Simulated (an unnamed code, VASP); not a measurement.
# GaAs (GaAs(110)) in two plane-wave programs

Wanted: the spread between two codes on one cell, functional and k mesh. The structure shown is the end of the VASP relaxation below.

Method: plane waves, with VASP 6.6.1 beside it; single point at PBE and band structure at PBE, in the unnamed code.

### 1. Starting point

The cell holds 18 atoms: 9 Ga and 9 As. Its edges and angles: a = 4.196 Å, b = 5.934 Å, c = 32.083 Å, α = 90.0°, β = 90.0°, γ = 90.0°. It derives from GaAs. As first built, before any earlier steps moved the atoms: 9 layers, strained by +3 % in the plane. Vacuum lies along c.

### 2. VASP: relaxation, PBE

This run makes the geometry at which the two programs are then compared.

Lines of VASP's logs that name or quote its potential files are left out.

File INCAR:

```
SYSTEM = GaAs
PREC = Normal
ENCUT = 320
EDIFF = 1E-05
NELM = 120
ISMEAR = 0
SIGMA = 0.03
LREAL = Auto
ALGO = Fast
GGA = PE
NBANDS = 54
LORBIT = 11
LWAVE = .FALSE.
LCHARG = .FALSE.
KPAR = 2
NCORE = 2
IBRION = 2
NSW = 60
ISIF = 2
EDIFFG = -0.03
POTIM = 0.4
MAXMIX = 40
IDIPOL = 3
LDIPOL = .TRUE.
DIPOL = 0.5 0.5 0.5
```

File POSCAR:

```
GaAs
1.0
    4.1956567765      0.0000000000      0.0000000000
    0.0000000000      5.9335547164      0.0000000000
    0.0000000000      0.0000000000     32.0832604436
Ga As
9 9
Direct
    0.0000000000      0.0000000000      0.2493512200
    0.5000000000      0.5000000000      0.3120134100
    0.0000000000      0.0000000000      0.3746756100
    0.5000000000      0.5000000000      0.4373378000
    0.0000000000      0.0000000000      0.5000000000
    0.5000000000      0.5000000000      0.5626622000
    0.0000000000      0.0000000000      0.6253243900
    0.5000000000      0.5000000000      0.6879865900
    0.0000000000      0.0000000000      0.7506487800
    0.0000000000      0.7500000000      0.3120134100
    0.5000000000      0.2500000000      0.2493512200
    0.0000000000      0.7500000000      0.4373378000
    0.5000000000      0.2500000000      0.3746756100
    0.0000000000      0.7500000000      0.5626622000
    0.5000000000      0.2500000000      0.5000000000
    0.0000000000      0.7500000000      0.6879865900
    0.5000000000      0.2500000000      0.6253243900
    0.5000000000      0.2500000000      0.7506487800
```

File KPOINTS:

```
Automatic mesh
0
Gamma
6 4 1
0 0 0
```

The projector-augmented-wave data sets are Ga and As (PBE family, release 64).

Command:

```
$ mpirun -np 4 vasp_std
```

Numbers of over 12 decimals in the logs are rounded to 6 here.

The program printed:

```text
[banner, memory and clock lines left out]
running    4 mpi-ranks, on    1 nodes
 distrk:  each k-point on    2 cores,    2 groups
 distr:  one band on    2 cores,    1 groups

 POSCAR found type information on POSCAR GaAs
 POSCAR found :  2 types and      18 ions
 LDA part: xc-table for (Slater+PW92), standard interpolation
 POSCAR, INCAR and KPOINTS ok, starting setup
 FFT: planning ... GRIDC
 FFT: planning ... GRID_SOFT
 FFT: planning ... GRID
 WAVECAR not read
 entering main loop
       N       E                     dE             d eps       ncg     rms          rms(c)
DAV:   1     0.296838603221E+03    0.29684E+03   -0.18236E+04  1296   0.682E+02
DAV:   2    -0.355567955235E+02   -0.33240E+03   -0.32040E+03  1736   0.145E+02
DAV:   3    -0.716190352340E+02   -0.36062E+02   -0.35540E+02  1576   0.498E+01
DAV:   4    -0.730188921434E+02   -0.13999E+01   -0.13953E+01  1664   0.111E+01
DAV:   5    -0.730659228483E+02   -0.47031E-01   -0.47012E-01  1654   0.192E+00    0.101E+01
RMM:   6    -0.712979930433E+02    0.17679E+01   -0.21422E+00  1296   0.309E+00    0.576E+00
RMM:   7    -0.710890885396E+02    0.20890E+00   -0.25347E+00  1296   0.330E+00    0.155E+00
RMM:   8    -0.710534886934E+02    0.35600E-01   -0.43297E-01  1296   0.169E+00    0.564E-01
RMM:   9    -0.710291481130E+02    0.24341E-01   -0.30598E-02  1314   0.555E-01    0.229E-01
RMM:  10    -0.710294918019E+02   -0.34369E-03   -0.20918E-02  1327   0.318E-01    0.125E-01
RMM:  11    -0.710304665259E+02   -0.97472E-03   -0.37018E-03  1297   0.174E-01    0.694E-02
RMM:  12    -0.710307745875E+02   -0.30806E-03   -0.12101E-03  1364   0.886E-02    0.504E-02
RMM:  13    -0.710309515574E+02   -0.17697E-03   -0.95174E-04  1299   0.652E-02    0.191E-02
RMM:  14    -0.710311541162E+02   -0.20256E-03   -0.18932E-04  1285   0.322E-02    0.118E-02
RMM:  15    -0.710312939860E+02   -0.13987E-03   -0.45332E-05  1046   0.179E-02    0.697E-03
RMM:  16    -0.710313402935E+02   -0.46308E-04   -0.26519E-05   931   0.113E-02    0.243E-03
RMM:  17    -0.710313661628E+02   -0.25869E-04   -0.14926E-05   900   0.696E-03    0.212E-03
RMM:  18    -0.710313819788E+02   -0.15816E-04   -0.28478E-06   659   0.349E-03    0.149E-03
RMM:  19    -0.710314168826E+02   -0.34904E-04   -0.35682E-06   741   0.371E-03    0.165E-03
RMM:  20    -0.710314231522E+02   -0.62696E-05   -0.29716E-07   460   0.209E-03
   1 F= -.71031423E+02 E0= -.71031207E+02  d E =-.710314E+02
[... from here on, the cycles between the ionic steps are left out ...]
   2 F= -.71474331E+02 E0= -.71474330E+02  d E =-.442908E+00
   3 F= -.71876767E+02 E0= -.71876767E+02  d E =-.845344E+00
  14 F= -.72509401E+02 E0= -.72509401E+02  d E =-.610140E-02
  15 F= -.72511102E+02 E0= -.72511102E+02  d E =-.170072E-02
  16 F= -.72511767E+02 E0= -.72511767E+02  d E =-.236628E-02
  17 F= -.72512893E+02 E0= -.72512893E+02  d E =-.112633E-02
  18 F= -.72513601E+02 E0= -.72513601E+02  d E =-.183384E-02
  19 F= -.72514282E+02 E0= -.72514282E+02  d E =-.251516E-02
  20 F= -.72514346E+02 E0= -.72514346E+02  d E =-.257861E-02
  21 F= -.72515099E+02 E0= -.72515099E+02  d E =-.753736E-03
  22 F= -.72515256E+02 E0= -.72515256E+02  d E =-.910100E-03
  23 F= -.72515308E+02 E0= -.72515308E+02  d E =-.962237E-03
  24 F= -.72515935E+02 E0= -.72515935E+02  d E =-.626861E-03
  25 F= -.72516002E+02 E0= -.72516002E+02  d E =-.694289E-03
 curvature: -11.68 expect dE=-0.528E-02 dE for cont linesearch -0.574E-03
 ZBRENT: interpolating
 opt :   4.7368  next Energy=   -72.516298 (dE=-0.990E-03)
 bond charge predicted
       N       E                     dE             d eps       ncg     rms          rms(c)
DAV:   1    -0.725158767455E+02    0.11810E-03   -0.78451E-02  1296   0.808E-01    0.686E-02
RMM:   2    -0.725161576111E+02   -0.28087E-03   -0.37286E-03  1296   0.172E-01    0.198E-02
RMM:   3    -0.725162239124E+02   -0.66301E-04   -0.59930E-04  1338   0.719E-02    0.869E-03
RMM:   4    -0.725162487714E+02   -0.24859E-04   -0.13150E-04  1212   0.318E-02    0.101E-02
RMM:   5    -0.725162573248E+02   -0.85534E-05   -0.17295E-05   901   0.128E-02
  26 F= -.72516257E+02 E0= -.72516257E+02  d E =-.949367E-03
 curvature:  -6.01 expect dE=-0.129E-02 dE for cont linesearch -0.895E-06
 trial: gam= 0.25695 g(F)=  0.215E-03 g(S)=  0.000E+00 ort = 0.129E-04 (trialstep = 0.260E+01)
 search vector abs. value=  0.296E-03
 reached required accuracy - stopping structural energy minimisation
```

From OUTCAR (step 2):

```text
ion  position               nearest neighbor table
   1  0.000  0.000  0.249-  10 2.50  11 2.57  11 2.57
   2  0.500  0.500  0.312-  11 2.50  13 2.50  10 2.57  10 2.57
   3  0.000  0.000  0.375-  12 2.50  10 2.50  13 2.57  13 2.57
   4  0.500  0.500  0.437-  13 2.50  15 2.50  12 2.57  12 2.57
   5  0.000  0.000  0.500-  12 2.50  14 2.50  15 2.57  15 2.57
   6  0.500  0.500  0.563-  17 2.50  15 2.50  14 2.57  14 2.57
   7  0.000  0.000  0.625-  14 2.50  16 2.50  17 2.57  17 2.57
   8  0.500  0.500  0.688-  18 2.50  17 2.50  16 2.57  16 2.57
   9  0.000  0.000  0.751-  16 2.50  18 2.57  18 2.57
  10  0.000  0.750  0.312-   1 2.50   3 2.50   2 2.57   2 2.57
  11  0.500  0.250  0.249-   2 2.50   1 2.57   1 2.57
  12  0.000  0.750  0.437-   3 2.50   5 2.50   4 2.57   4 2.57
  13  0.500  0.250  0.375-   4 2.50   2 2.50   3 2.57   3 2.57
  14  0.000  0.750  0.563-   7 2.50   5 2.50   6 2.57   6 2.57
  15  0.500  0.250  0.500-   4 2.50   6 2.50   5 2.57   5 2.57
  16  0.000  0.750  0.688-   9 2.50   7 2.50   8 2.57   8 2.57
  17  0.500  0.250  0.625-   6 2.50   8 2.50   7 2.57   7 2.57
  18  0.500  0.250  0.751-   8 2.50   9 2.57   9 2.57

  LATTYP: Found a simple orthorhombic cell.
 ALAT       =     4.1956567765
 B/A-ratio  =     1.4142135624
 C/A-ratio  =     7.6467790748

 Subroutine GETGRP returns: Found  4 space group operations
 (whereof  4 operations were pure point group operations)

The static configuration has the point symmetry C_2v.

 Found     12 irreducible k-points:

   k-points           NKPTS =     12   k-points in BZ     NKDIM =     12   number of bands    NBANDS=     54

   dimension x,y,z NGX =    18 NGY =   28 NGZ =  140
   dimension x,y,z NGXF=    36 NGYF=   56 NGZF=  280

   ENCUT  =  320.0 eV  23.52 Ry    4.85 a.u.   6.12  8.65 46.80*2*pi/ulx,y,z

   NELECT =      72.0000    total number of electrons

 k-points in reciprocal lattice and weights: Automatic mesh
   0.00000000  0.00000000  0.00000000       0.042
   0.16666667  0.00000000  0.00000000       0.083
   0.33333333  0.00000000  0.00000000       0.083
   0.50000000  0.00000000  0.00000000       0.042
   0.00000000  0.25000000  0.00000000       0.083
   0.16666667  0.25000000  0.00000000       0.167
   0.33333333  0.25000000  0.00000000       0.167
   0.50000000  0.25000000  0.00000000       0.083
   0.00000000  0.50000000  0.00000000       0.042
   0.16666667  0.50000000  0.00000000       0.083
   0.33333333  0.50000000  0.00000000       0.083
   0.50000000  0.50000000  0.00000000       0.042

 dipolmoment           0.000000      0.000000      0.000000 electrons x Angstroem

 average (electrostatic) potential at core
       1 -18.6037       2 -18.3747       3 -18.4354       4 -18.4148       5 -18.4302
       6 -18.4148       7 -18.4354       8 -18.3747       9 -18.6037      10 -55.2456
      11 -54.9124      12 -55.2455      13 -55.1985      14 -55.2455      15 -55.2218
      16 -55.2456      17 -55.1985      18 -54.9124

 E-fermi :  -1.0474

 k-point     1 :       0.0000    0.0000    0.0000
  band No.  band energies     occupation
    ...
     32      -1.4585      2.00000
     33      -1.3209      2.00000
     34      -1.2612      2.00000
     35      -1.2571      2.00000
     36      -1.1779      2.00000
     37      -0.6685      0.00000
     38       0.0901      0.00000
     39       0.3140      0.00000
     40       0.4025      0.00000
     41       0.5512      0.00000
    ...

 k-point     2 :       0.1667    0.0000    0.0000
  band No.  band energies     occupation
    ...
     32      -2.1855      2.00000
     33      -1.9419      2.00000
     34      -1.8585      2.00000
     35      -1.6383      2.00000
     36      -1.2986      2.00000
     37       0.5587      0.00000
     38       0.9130      0.00000
     39       1.0813      0.00000
     40       1.3334      0.00000
     41       1.3608      0.00000
    ...

 k-point     3 :       0.3333    0.0000    0.0000
  band No.  band energies     occupation
    ...
     32      -2.6286      2.00000
     33      -2.5298      2.00000
     34      -2.1941      2.00000
     35      -1.9044      2.00000
     36      -1.5326      2.00000
     37       0.3080      0.00000
     38       0.4681      0.00000
     39       0.7260      0.00000
     40       1.0593      0.00000
     41       1.1536      0.00000
    ...

  Total      -12.7567065     -8.2234260     -0.2916711      0.0000000      0.0000000      0.0000000
  in kB      -25.5891431    -16.4956703     -0.5850738      0.0000000      0.0000000      0.0000000
  external PRESSURE =     -14.2232957 kB  Pullay stress =       0.0000000 kB

  energy-cutoff  :      320.00
  volume of cell :      798.72
      direct lattice vectors                 reciprocal lattice vectors
     4.195656776  0.000000000  0.000000000     0.238341707  0.000000000  0.000000000
     0.000000000  5.933554716  0.000000000     0.000000000  0.168533038  0.000000000
     0.000000000  0.000000000 32.083260444     0.000000000  0.000000000  0.031168902

 POSITION                                       TOTAL-FORCE (eV/Angst)
 -----------------------------------------------------------------------------------
      0.00000      0.36272      8.48855        -0.000000      0.017288      0.011195
      2.09783      2.89536      9.93426        -0.000000      0.002527      0.001585
      0.00000      5.89169     12.03258         0.000000      0.015992      0.017033
      2.09783      2.92492     14.02145        -0.000000     -0.005793      0.004878
      0.00000      5.90418     16.04163        -0.000000      0.010759      0.000000
      2.09783      2.92492     18.06181        -0.000000     -0.005793     -0.004878
      0.00000      5.89169     20.05068         0.000000      0.015992     -0.017033
      2.09783      2.89536     22.14900        -0.000000      0.002527     -0.001585
      0.00000      0.36272     23.59472        -0.000000      0.017288     -0.011195
      0.00000      4.34802     10.01322         0.000000     -0.026638     -0.000271
      2.09783      1.54818      7.80811        -0.000000     -0.001381      0.005514
      0.00000      4.38030     14.04014        -0.000000      0.005357     -0.019487
      2.09783      1.42821     12.00047        -0.000000     -0.019367      0.008882
      0.00000      4.38030     18.04312        -0.000000      0.005357      0.019487
      2.09783      1.42242     16.04163        -0.000000      0.013270      0.000000
      0.00000      4.34802     22.07004         0.000000     -0.026638      0.000271
      2.09783      1.42821     20.08279        -0.000000     -0.019367     -0.008882
      2.09783      1.54818     24.27515        -0.000000     -0.001381     -0.005514
 -----------------------------------------------------------------------------------
    total drift:                                0.000000      0.008959      0.000000

  FREE ENERGIE OF THE ION-ELECTRON SYSTEM (eV)
  ---------------------------------------------------
  free  energy   TOTEN  =       -72.5162573248 eV

  energy  without entropy=      -72.5162573248  energy(sigma->0) =      -72.51625732

 reached required accuracy - stopping structural energy minimisation

 vacuum level on the upper side and lower side of the slab         3.620         3.620

 total charge
# of ion       s       p       d       tot
------------------------------------------
    1        1.155   0.924   0.087   2.166
    2        1.083   1.047   0.112   2.242
    3        1.084   1.045   0.107   2.236
    4        1.085   1.053   0.110   2.248
    5        1.084   1.055   0.110   2.250
    6        1.085   1.053   0.110   2.248
    7        1.084   1.045   0.107   2.236
    8        1.083   1.047   0.112   2.242
    9        1.155   0.924   0.087   2.166
   10        1.224   1.526   0.023   2.774
   11        1.265   1.448   0.020   2.733
   12        1.222   1.526   0.023   2.771
   13        1.223   1.521   0.023   2.767
   14        1.222   1.526   0.023   2.771
   15        1.222   1.528   0.023   2.772
   16        1.224   1.526   0.023   2.774
   17        1.223   1.521   0.023   2.767
   18        1.265   1.448   0.020   2.733
--------------------------------------------------
tot         20.988  22.765   1.144  44.897

[... 3 further parts left out ...]
```

CONTCAR:

```
GaAs
   1.00000000000000
     4.1956567764999999    0.0000000000000000    0.0000000000000000
     0.0000000000000000    5.9335547163999998    0.0000000000000000
     0.0000000000000000    0.0000000000000000   32.0832604435999968
  Ga              As
     9     9
Direct
     0.0000000000000000    0.0611296026975139    0.2645786331781512
     0.5000000000000000    0.4879640829082172    0.3096399275621445
     0.0000000000000000    0.9929444523836544    0.3750424410721535
     0.5000000000000000    0.4929459868992193    0.4370333409629452
     0.0000000000000000    0.9950491818759234    0.5000000000000000
     0.5000000000000000    0.4929459868992193    0.5629666590370550
     0.0000000000000000    0.9929444523836544    0.6249575589278467
     0.5000000000000000    0.4879640829082172    0.6903600724378554
     0.0000000000000000    0.0611296026975139    0.7354213668218486
     0.0000000000000000    0.7327842050136492    0.3121010362718703
     0.5000000000000000    0.2609193446666174    0.2433701542496418
     0.0000000000000000    0.7382245781547176    0.4376158893184210
     0.5000000000000000    0.2407009615523803    0.3740413672193671
     0.0000000000000000    0.7382245781547176    0.5623841106815791
     0.5000000000000000    0.2397243895721382    0.5000000000000000
     0.0000000000000000    0.7327842050136492    0.6878989637281300
     0.5000000000000000    0.2407009615523803    0.6259586327806325
     0.5000000000000000    0.2609193446666174    0.7566298457503582
```

The run keeps the 4 symmetry operations of its start, so it cannot find a distortion of lower symmetry.

[end of part 1 of 3]

[Lines on the potential files, build, host, timing and source positions are cut from VASP's logs without a mark.]

[Logs are printed without paths, hosts, clocks, repeated set-up lines and the standing remarks that a program may print on its own settings, such as how far it seeks lower states.]

[Hosts, paths, dates, database ids (printed as entryN), source tags and the programs' standing remarks are cut or masked in the printed files.]
